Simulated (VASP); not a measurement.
VASP runs on Ag$_{4}$SrSb$_{2}$ (space group R-3m) share one base input (PBEsol GGA, plane waves, VASP's PBE PAW potentials (set 64)) and change the settings named in each case.

File KPOINTS:
```
K-points
0
Gamma
  4 4 4
```

### POSCAR
```
Sr(Ag2Sb)2
8.8737320
  0.2677109248   0.1545629280   0.9510211713
 -0.2677109248   0.1545629280   0.9510211713
  0.0000000000  -0.3091259686   0.9510211713
Sr Ag Sb
1 4 2
Direct
  0.0000000000   0.0000000000   0.0000000000
  0.8571170000   0.8571170000   0.8571170000
  0.1428830000   0.1428830000   0.1428830000
  0.5641830000   0.5641830000   0.5641830000
  0.4358170000   0.4358170000   0.4358170000
  0.7452970000   0.7452970000   0.7452970000
  0.2547030000   0.2547030000   0.2547030000
```

### INCAR
```
SYSTEM=Sr(Ag2Sb)2
PREC=Accurate; ENCUT=300; LREAL=.FALSE.
LASPH=.TRUE.
EDIFF=1E-6; NELM=100; ALGO=Normal
LMAXMIX=4
ISMEAR=0; SIGMA=0.1
GGA=PS
ISIF=2
LWAVE=.FALSE.; LCHARG=.FALSE.
```

POTCAR, in this order: Sr_sv Ag Sb (PBE.64 set). Program: vasp_std.

```csv
change,E(σ→0) (eV/atom),pressure (GPa),largest force (eV/Å),−TS (eV)
base run,-3.7503,-3.07,0.073,-0.0073
"GGA removed, POTCAR Sr_sv Ag Sb (LDA.64 set)",-4.0821,-5.49,0.114,-0.0074
"GGA_COMPAT = .FALSE., LNONCOLLINEAR = .TRUE., LSORBIT = .TRUE., MAGMOM = 0.0 0.0 0.0 0.0 0.0 0.0 0.0 0.0 0.0 0.0 0.0 0.0 0.0 0.0 0.0 0.0 0.0 0.0 0.0 0.0 0.0, program vasp_ncl",-3.7951,-3.09,0.079,-0.0082
KPOINTS 1×1×1 Γ-centred mesh,-1.7010,16.63,3.921,-0.1370
```
 Energies of different potentials or functionals have different zeros.  Unless said otherwise, spin-orbit coupling is left out, though it shifts the bands of the heavy elements here. At 300 eV the pressure can carry a Pulay error.

Left out are runs that ran out of time, are held back, or changed the cell or the kind of run, fixed moments of cells without a moment, rows past the twelfth, gaps on odd meshes, pressures of charged cells and columns that move by less than the noise.

The structure comes from a computed database's Ag4SrSb2 entry (R-3m); how it stands against other phases isn't given here. The cell was not relaxed at this level, forces remain on its atoms.
